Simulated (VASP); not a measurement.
```
AuCu3
1.0
    3.73797     0.00000     0.00000
    0.00000     3.73797     0.00000
    0.00000     0.00000     3.73797
Cu Au
3 1
Cartesian
  0.00000   1.86899   1.86899
  1.86899   0.00000   1.86899
  1.86899   1.86899   0.00000
  0.00000   0.00000   0.00000
```

These are r2SCAN meta-GGA, VASP's PBE PAW potentials (set 64) (plane waves; VASP 6.6.1) values and carry that method's errors. Run with 400 eV cut-off, 9×9×9 Γ-centred mesh, tetrahedra with Blöchl corrections, potentials Cu Au.

Unless said otherwise, spin-orbit coupling is left out, though it shifts the bands of the heavy elements here.

Task: Predict the energy per atom (σ→0), band gap (over mesh and band path) with the smallest direct gap where there is one.

Result: 
```json
{
  "band gap (over mesh and band path)": "none (metal, semimetal or under 0.01 eV)",
  "energy per atom (σ→0)": "-20.817 eV/atom"
}
```

The compound is Cu3Au in the L1_2 structure. It was relaxed first.
